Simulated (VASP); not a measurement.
# AlBO3 (Pm-3m) in VASP: a series of runs

The runs below take AlBO3 through single point, with PBEsol.

Program: VASP 6.6.1. These are calculated values, not measurements. Logs are shortened: lines on timing, memory, paths and dates and some standing lists are left out, and cuts for length are marked.

**1. The cell of the first run**

The structure is cubic, space group Pm-3m (No. 221). Conventional cell: a = 3.283 Å, b = 3.283 Å, c = 3.283 Å, α = 90.00°, β = 90.00°, γ = 90.00°. Al (site symmetry m-3m) has 12 O at 2.32 Å and 8 B at 2.84 Å within 3.1 Å. B (site symmetry m-3m) has 6 O at 1.64 Å within 2.2 Å. O (site symmetry 4/mmm) has 2 B at 1.64 Å within 2.2 Å.

**2. Single point, PBEsol**

INCAR

```
SYSTEM = AlBO3
  ALGO = Normal
  EDIFF = 1E-6
  ENCUT = 600
  GGA = PS
  GGA_COMPAT = .FALSE.
  ISIF = 2
  ISMEAR = 0
  LASPH = .TRUE.
  LCHARG = .TRUE.
  LELF = .TRUE.
  LREAL = .FALSE.
  LVHAR = .TRUE.
  LWAVE = .FALSE.
  NBANDS = 20
  NELM = 120
  PREC = Accurate
  SIGMA = 0.05
```

KPOINTS

```
k-points
0
G
  6 6 6
  0 0 0
```

POSCAR

```
AlBO3
1.0
    3.2826286450      0.0000000000      0.0000000000
    0.0000000000      3.2826286450      0.0000000000
    0.0000000000      0.0000000000      3.2826286450
Al B O
1 1 3
Direct
    0.0000000000      0.0000000000      0.0000000000
    0.5000000000      0.5000000000      0.5000000000
    0.5000000000      0.5000000000      0.0000000000
    0.5000000000      0.0000000000      0.5000000000
    0.0000000000      0.5000000000      0.5000000000
```

Potentials or basis: VASP PAW PBE potentials, release 64 (Al, B, O).

Launch:

```
cat potpaw_PBE.64/Al/POTCAR potpaw_PBE.64/B/POTCAR potpaw_PBE.64/O/POTCAR > POTCAR
mpirun -np 1 vasp_std > vasp.out
```

OUTCAR:

```text
SYSTEM = AlBO3
   EDIFF = 1E-6
   ENCUT = 600
   GGA = PS
   ISIF = 2
   ISMEAR = 0
   LASPH = .TRUE.
   LREAL = .FALSE.
   NELM = 120
   PREC = Accurate

 ion  position               nearest neighbor table
   1  0.000  0.000  0.000-   3 2.32   4 2.32   5 2.32   4 2.32   5 2.32   3 2.32   5 2.32   5 2.32
                             3 2.32   4 2.32   4 2.32   3 2.32
   2  0.500  0.500  0.500-   3 1.64   4 1.64   5 1.64   3 1.64   4 1.64   5 1.64
   3  0.500  0.500  0.000-   2 1.64   2 1.64   1 2.32   1 2.32   1 2.32   1 2.32
   4  0.500  0.000  0.500-   2 1.64   2 1.64   1 2.32   1 2.32   1 2.32   1 2.32
   5  0.000  0.500  0.500-   2 1.64   2 1.64   1 2.32   1 2.32   1 2.32   1 2.32

  LATTYP: Found a simple cubic cell.
 ALAT       =     3.2826286450

  Lattice vectors:

 A1 = (   3.2826286450,   0.0000000000,   0.0000000000)
 A2 = (   0.0000000000,   3.2826286450,   0.0000000000)
 A3 = (   0.0000000000,   0.0000000000,   3.2826286450)

Analysis of symmetry for initial positions (statically):
=====================================================================
 Subroutine PRICEL returns:
 Original cell was already a primitive cell.

 Routine SETGRP: Setting up the symmetry group for a
 simple cubic supercell.

 Subroutine GETGRP returns: Found 48 space group operations
 (whereof 48 operations were pure point group operations)
 out of a pool of 48 trial point group operations.

The static configuration has the point symmetry O_h .

Analysis of symmetry for dynamics (positions and initial velocities):
=====================================================================
 Subroutine PRICEL returns:
 Original cell was already a primitive cell.

 Routine SETGRP: Setting up the symmetry group for a
 simple cubic supercell.

 Subroutine GETGRP returns: Found 48 space group operations
 (whereof 48 operations were pure point group operations)
 out of a pool of 48 trial point group operations.

The dynamic configuration has the point symmetry O_h .

 Subroutine INISYM returns: Found 48 space group operations
 (whereof 48 operations are pure point group operations),
 and found     1 'primitive' translations

----------------------------------------------------------------------------------------

                                     Primitive cell

  volume of cell :      35.3725

[... 89 lines left out ...]
   EDIFF  = 0.1E-05   stopping-criterion for ELM
   LREAL  =      F    real-space projection
   EDIFFG = 0.1E-04   stopping-criterion for IOM
   NSW    =      0    number of steps for IOM
   IBRION =     -1    ionic relax: 0-MD 1-quasi-New 2-CG
   NFREE  =      0    steps in history (QN), initial steepest desc. (CG)
   ISIF   =      2    stress and relaxation
   ISYM   =      2    0-nonsym 1-usesym 2-fastsym
   POTIM  = 0.5000    time-step for ionic-motion
   TEBEG  =    0.0;   TEEND  =   0.0 temperature during run
   PSTRESS=    0.0 pullay stress
   NELECT =      24.0000    total number of electrons
   NUPDOWN=      -1.0000    fix difference up-down
   EMIN   =  10.00;   EMAX   =-10.00  energy-range for DOS
   EFERMI =   0.00;   METHOD = LEGACY
   ISMEAR =     0;   SIGMA  =   0.05  broadening in eV -4-tet -1-fermi 0-gaus
   EFERMI_NEDOS =   21; number of points for ismear=-14 and -15
   IALGO  =     38    algorithm
   IMIX   =      4    mixing-type and parameters
     AMIX     =   0.40;   BMIX     =  1.00
     AMIX_MAG =   1.60;   BMIX_MAG =  1.00
  volume/ion in A,a.u.               =       7.07        47.74
  Fermi-wavevector in a.u.,A,eV,Ry     =   1.438545  2.718456 28.156061  2.069412
  Thomas-Fermi vector in A             =   2.557500
   LORBIT       =      0    0 simple, 1 ext, 2 COOP (PROOUT), +10 PAW based schemes
   GGA     = PS    functional components
   LHFCALC =     F    Hartree Fock is set to
   AEXX    =    0.0000 exact exchange contribution
   IVDW    =     0    specifies the selected vdW correction
   LEPSILON=     F    determine dielectric tensor
   LRPA    =     F    only Hartree local field effects (RPA)
 non-spin polarized calculation
 Gauss-broadening in eV      SIGMA  =   0.05
  energy-cutoff  :      600.00
  volume of cell :       35.37
 maximum number of plane-waves:      1208
 NGX is ok and might be reduce to    28
   NGX = 13   NGY = 13   NGZ = 13

 number of electron      24.0000019 magnetization

 Free energy of the ion-electron system (eV)
  ---------------------------------------------------
  ext. energy  EPLUGINS =         0.00000000
  ---------------------------------------------------
  free energy    TOTEN  =       -33.14019192 eV

  energy without entropy =      -33.13832497  energy(sigma->0) =      -33.13925844

 E-fermi :   8.7128     XC(G=0): -12.7266

 val. band max:        8.6749788931   @ k =   0.5000   0.5000   0.1667
 cond. band min:       8.7247790764   @ k =   0.5000   0.5000   0.3333
 fundamental gap:      0.0498001832
 Fermi energy:         8.7127839171

 k-point     1 :       0.0000    0.0000    0.0000
  band No.  band energies     occupation
      1     -14.1437      2.00000
      2      -8.2763      2.00000
      3      -8.2763      2.00000
      4      -0.7162      2.00000
      5      -0.7162      2.00000
      6      -0.7162      2.00000
[... 449 lines left out ...]
     19      19.5470      0.00000
     20      23.9107      0.00000

------------------------ aborting loop because EDIFF is reached ----------------------------------------

  FORCE on cell =-STRESS in cart. coord.  units (eV):
  Direction    XX          YY          ZZ          XY          YZ          ZX
  --------------------------------------------------------------------------------------
  -------------------------------------------------------------------------------------
  Total        0.0459037      0.0459037      0.0459037      0.0000000      0.0000000     -0.0000000
  in kB        2.0791842      2.0791842      2.0791842      0.0000000      0.0000000     -0.0000000
  external PRESSURE =       2.0791842 kB  Pullay stress =       0.0000000 kB

 VOLUME and BASIS-vectors are now :
 -----------------------------------------------------------------------------
  energy-cutoff  :      600.00
  volume of cell :       35.37
      direct lattice vectors                 reciprocal lattice vectors
     3.282628645  0.000000000  0.000000000     0.304633910  0.000000000  0.000000000
     0.000000000  3.282628645  0.000000000     0.000000000  0.304633910  0.000000000
     0.000000000  0.000000000  3.282628645     0.000000000  0.000000000  0.304633910

 POSITION                                       TOTAL-FORCE (eV/Angst)
 -----------------------------------------------------------------------------------
      0.00000      0.00000      0.00000         0.000000      0.000000      0.000000
      1.64131      1.64131      1.64131         0.000000      0.000000      0.000000
      1.64131      1.64131      0.00000         0.000000      0.000000      0.000000
      1.64131      0.00000      1.64131         0.000000      0.000000      0.000000
      0.00000      1.64131      1.64131         0.000000      0.000000      0.000000
 -----------------------------------------------------------------------------------
    total drift:                                0.000000      0.000000      0.000000

  FREE ENERGIE OF THE ION-ELECTRON SYSTEM (eV)
  ---------------------------------------------------
  free  energy   TOTEN  =       -33.1401919195 eV

  energy  without entropy=      -33.1383249685  energy(sigma->0) =      -33.13925844
```

Run time: 11 s. Hardware: 1 thread of Intel Xeon 8481C, shared host; peak memory 0.16 GiB.

What came out:

```
Free energy            : -33.1402 eV
Pressure               : 0.2 GPa
Band gap on the k mesh : zero (bands 12 and 13 overlap by 1.15 eV)
```

Caveat: the PAW data sets were made with another functional, which shifts forces and pressure a little.

**3. Single point, PBEsol**

This run uses another cell than the first one, of 6.23 Å³/atom.

INCAR

```
SYSTEM = AlBO3
PREC     = Accurate       ! precision mode
ENCUT    = 600            ! plane-wave cutoff, eV
EDIFF    = 1E-6           ! SCF threshold, eV
ISMEAR   = -1             ! smearing method
SIGMA    = 0.15           ! smearing width, eV
LREAL    = .False.        ! projectors in reciprocal space
LASPH    = .True.         ! aspherical terms in the spheres
NELM     = 120            ! most SCF steps
ALGO     = Normal         ! electronic algorithm
ISIF     = 2              ! what is computed and relaxed
LWAVE    = .False.        ! write WAVECAR
LCHARG   = .False.        ! write CHGCAR
GGA      = PS             ! functional
NBANDS   = 20             ! bands
GGA_COMPAT= .False.
```

KPOINTS

```
regular mesh
0
Gamma
  12 12 12
  0 0 0
```

POSCAR, as its differences from that of step 2:

```diff
@@ -2,5 +2,5 @@
 1.0
-    3.2826286450      0.0000000000      0.0000000000
-    0.0000000000      3.2826286450      0.0000000000
-    0.0000000000      0.0000000000      3.2826286450
+    3.1457000000      0.0000000000      0.0000000000
+    0.0000000000      3.1457000000      0.0000000000
+    0.0000000000      0.0000000000      3.1457000000
 Al B O
```

Potentials or basis: VASP PAW PBE potentials, release 64 (Al, B, O).

Launch:

```
cat potpaw_PBE.64/Al/POTCAR potpaw_PBE.64/B/POTCAR potpaw_PBE.64/O/POTCAR > POTCAR
mpirun -np 1 vasp_std > vasp.out
```

OUTCAR:

```text
SYSTEM = AlBO3
   PREC = Accurate
   ENCUT = 600
   EDIFF = 1E-6
   ISMEAR = -1
   LREAL = .False.
   LASPH = .True.
   NELM = 120
   ISIF = 2
   GGA = PS

 ion  position               nearest neighbor table
   1  0.000  0.000  0.000-   3 2.22   4 2.22   5 2.22   4 2.22   5 2.22   3 2.22   5 2.22   5 2.22
                             3 2.22   4 2.22   4 2.22   3 2.22   2 2.72   2 2.72   2 2.72   2 2.72
   2  0.500  0.500  0.500-   3 1.57   4 1.57   5 1.57   3 1.57   4 1.57   5 1.57   1 2.72   1 2.72
                             1 2.72   1 2.72   1 2.72   1 2.72   1 2.72   1 2.72
[... 759 lines left out ...]
  -------------------------------------------------------------------------------------
  Total        8.8213837      8.8213837      8.8213837     -0.0000000     -0.0000000      0.0000000
  in kB      454.0413288    454.0413288    454.0413288     -0.0000000     -0.0000000      0.0000000
  external PRESSURE =     454.0413288 kB  Pullay stress =       0.0000000 kB

 VOLUME and BASIS-vectors are now :
 -----------------------------------------------------------------------------
  energy-cutoff  :      600.00
  volume of cell :       31.13
      direct lattice vectors                 reciprocal lattice vectors
     3.145700000  0.000000000  0.000000000     0.317894268  0.000000000  0.000000000
     0.000000000  3.145700000  0.000000000     0.000000000  0.317894268  0.000000000
     0.000000000  0.000000000  3.145700000     0.000000000  0.000000000  0.317894268

 POSITION                                       TOTAL-FORCE (eV/Angst)
 -----------------------------------------------------------------------------------
      0.00000      0.00000      0.00000         0.000000      0.000000      0.000000
      1.57285      1.57285      1.57285         0.000000      0.000000      0.000000
      1.57285      1.57285      0.00000         0.000000      0.000000      0.000000
      1.57285      0.00000      1.57285         0.000000      0.000000      0.000000
      0.00000      1.57285      1.57285         0.000000      0.000000      0.000000
 -----------------------------------------------------------------------------------
    total drift:                                0.000000      0.000000      0.000000

  FREE ENERGIE OF THE ION-ELECTRON SYSTEM (eV)
  ---------------------------------------------------
  free  energy   TOTEN  =       -32.5977156644 eV

  energy  without entropy=      -32.5685210776  energy(sigma->0) =      -32.58311837
```

OSZICAR:

```text
N       E                     dE             d eps       ncg     rms          rms(c)
DAV:   1     0.104826776472E+03    0.10483E+03   -0.14715E+04  3440   0.130E+03
DAV:   2    -0.318366576672E+02   -0.13666E+03   -0.13142E+03  3984   0.282E+02
DAV:   3    -0.366305254071E+02   -0.47939E+01   -0.47759E+01  4476   0.503E+01
DAV:   4    -0.366506150323E+02   -0.20090E-01   -0.20086E-01  4112   0.354E+00
DAV:   5    -0.366507414229E+02   -0.12639E-03   -0.12639E-03  4144   0.282E-01    0.119E+01
DAV:   6    -0.327223377830E+02    0.39284E+01   -0.94251E+00  3872   0.224E+01    0.340E+00
DAV:   7    -0.326346407977E+02    0.87697E-01   -0.60384E-01  4020   0.486E+00    0.200E+00
DAV:   8    -0.326016495322E+02    0.32991E-01   -0.97957E-02  3988   0.251E+00    0.446E-01
DAV:   9    -0.325979297065E+02    0.37198E-02   -0.14679E-02  4008   0.891E-01    0.177E-01
DAV:  10    -0.325977714538E+02    0.15825E-03   -0.11764E-03  3992   0.253E-01    0.586E-02
DAV:  11    -0.325977199947E+02    0.51459E-04   -0.10060E-04  3888   0.728E-02    0.317E-02
DAV:  12    -0.325977156501E+02    0.43445E-05   -0.17688E-05  4004   0.300E-02    0.680E-03
DAV:  13    -0.325977156644E+02   -0.14279E-07   -0.40997E-07  2500   0.538E-03
   1 F= -.32597716E+02 E0= -.32583118E+02  d E =-.291946E-01
```

stdout:

```text
POSCAR found type information on POSCAR AlB O
 POSCAR found :  3 types and       5 ions
 scaLAPACK will be used
 -----------------------------------------------------------------------------
|                                                                             |
|                                                                             |
|     You enforced a specific xc type in the INCAR file but a different       |
|     I HOPE YOU KNOW WHAT YOU ARE DOING!                                     |
|                                                                             |
 -----------------------------------------------------------------------------

 LDA part: xc-table for (Slater+PW92), standard interpolation
 POSCAR, INCAR and KPOINTS ok, starting setup
 FFT: planning ... GRIDC
 FFT: planning ... GRID_SOFT
 FFT: planning ... GRID
 WAVECAR not read
 entering main loop
```

Wall time 46 s (1 thread of Intel Xeon 8481C, shared host); peak memory 0.19 GiB.

What came out:

```yaml
Free_energy: -32.5977 eV
Pressure: 45.4 GPa
Band_gap_on_the_k_mesh: zero (bands 12 and 13 overlap by 0.86 eV)
```

Caveat: the cell stands under pressure; the PAW data sets were made with another functional, which shifts forces and pressure a little.

[end of part 1 of 2]

The gap in the log of VASP goes by the Fermi energy; the results here count the filled bands.